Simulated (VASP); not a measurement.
Here is a VASP 6.6.1 calculation.

The input INCAR:

```
SYSTEM = Ni5C2
PREC     = Accurate       ! precision mode
ENCUT    = 520            ! plane-wave cutoff, eV
EDIFF    = 1E-7           ! SCF threshold, eV
ISMEAR   = -1             ! smearing method
SIGMA    = 0.05           ! smearing width, eV
LREAL    = .False.        ! projectors in reciprocal space
LASPH    = .True.         ! aspherical terms in the spheres
NELM     = 150            ! most SCF steps
ALGO     = Normal         ! electronic algorithm
ISIF     = 2              ! what is computed and relaxed
LWAVE    = .False.        ! write WAVECAR
LCHARG   = .True.         ! write CHGCAR
ISPIN    = 2              ! spin polarisation
MAGMOM   = 1 1 1 1 1 0 0  ! initial moments
LORBIT   = 11             ! projections on sites
LMAXMIX  = 4              ! l up to which the mixer works
GGA      = MK             ! functional
LUSE_VDW = .True.       
AGGAC    = 0.0          
PARAM1   = 0.1234       
PARAM2   = 1.0          
LELF     = .True.         ! ELF
LVHAR    = .True.       
LVACPOTAV= .True.
```

Contents of KPOINTS:

```
regular mesh
0
Gamma
  12 12 1
  0 0 0
```

The input POSCAR:

```
Ni5C2
1.0
    2.4920000000      0.0000000000      0.0000000000
   -1.2460000000      2.1581353062      0.0000000000
    0.0000000000      0.0000000000     23.4860000000
Ni C
5 2
Direct
    0.0000000000      0.0000000000      0.2767606234
    0.3333333333      0.6666666667      0.3633654092
    0.6666666667      0.3333333333      0.4499701950
    0.0000000000      0.0000000000      0.5365749808
    0.3333333333      0.6666666667      0.6231797667
    0.3333333333      0.6666666667      0.7232393766
    0.6666666667      0.3333333333      0.7232393766
```

Potentials or basis: VASP PAW PBE potentials, release 64 (Ni, C).

Launch:

```console
$ cat potpaw_PBE.64/Ni/POTCAR potpaw_PBE.64/C/POTCAR > POTCAR
$ mpirun -np 1 vasp_std > vasp.out
```

Q: Estimate the net moment.

A: 3.27 μB per cell.

Q: Predict the largest force.

A: 0.315 eV/Å.

Q: Estimate the band gap on the k mesh.

A: None (metal or under the smearing width).

Q: What does it give for the site moments?

A: Ni +0.68, +0.69, +0.66, +0.67, +0.60; C -0.01, +0.02 μB.

Forces in eV/Å, atoms in the order of the input:
```
Ni   0.000  0.000  0.315
Ni   0.000  0.000 -0.108
Ni   0.000  0.000  0.025
Ni   0.000  0.000  0.048
Ni   0.000  0.000 -0.064
C    0.000  0.000 -0.221
C    0.000  0.000  0.006
```

Caveat: the PAW data sets were made with another functional, which shifts forces and pressure a little.

The optB86b-vdW single point behind this (7 atoms in its input) took 9.9 min of wall time on one MPI rank of Intel Xeon 6975P-C (Granite Rapids). The host was shared, so the time is rough.
